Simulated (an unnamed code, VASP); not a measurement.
## One calculation of CoTePb2F6, two programs

```
Pb Co Te F
1.0
    -2.97813    2.97813    4.21044
     2.97813   -2.97813    4.21044
     2.97813    2.97813   -4.21044
Pb Co Te F
2 1 1 6
Direct
  0.25000 0.75000 0.50000
  0.75000 0.25000 0.50000
  0.00000 0.00000 0.00000
  0.50000 0.50000 0.00000
  0.26145 0.26145 0.52290
  0.26145 0.73855 0.00000
  0.73855 0.73855 0.47710
  0.73855 0.26145 0.00000
  0.25960 0.25960 0.00000
  0.74040 0.74040 0.00000
```

The cell was built by a generator and needn't be a form met in nature.

Alike in both runs: task single point; functional PBE; k mesh 8 × 8 × 8; occupations fermi-dirac, width 0.0572 eV; no spin polarisation.

```csv
,VASP,unnamed code
version,VASP 6.6.1,unnamed code
potentials or method,"VASP PAW PBE potentials, release 64 (Pb_d, Co, Te, F)",PAW plane waves
plane-wave cutoff (eV),520,420
valence electrons in the cell,85,103
```

```tsv
	VASP	unnamed code	unnamed code less VASP
pressure (GPa)	18.8	19.2	+0.40
largest component of the traceless stress (GPa)	0.49	0.49	+0.004
rms of the force components (eV/Å)	1.196	1.201	+0.0054
```

Atom by atom the forces differ by 0.005 eV/Å (rms over components). The functional is the same, so the differences come from potentials, cutoffs and numerics. The two sets of potentials don't hold the same shells in valence.

Caveats: so large a pressure means that the cell lies far from this level's equilibrium, or that cutoff or potentials fall short (VASP); an odd number of electrons without spin polarisation forces a metal; a magnetic or distorted state may lie lower; the run has no spin polarisation; semilocal functionals often make such compounds metallic where correlation or magnetic order opens a gap, which also shifts bond lengths. The runs have no spin-orbit coupling, so splittings on Pb, Te are missing. Spin polarisation is off, so any magnetic state and its effect on volume and gap are missing.
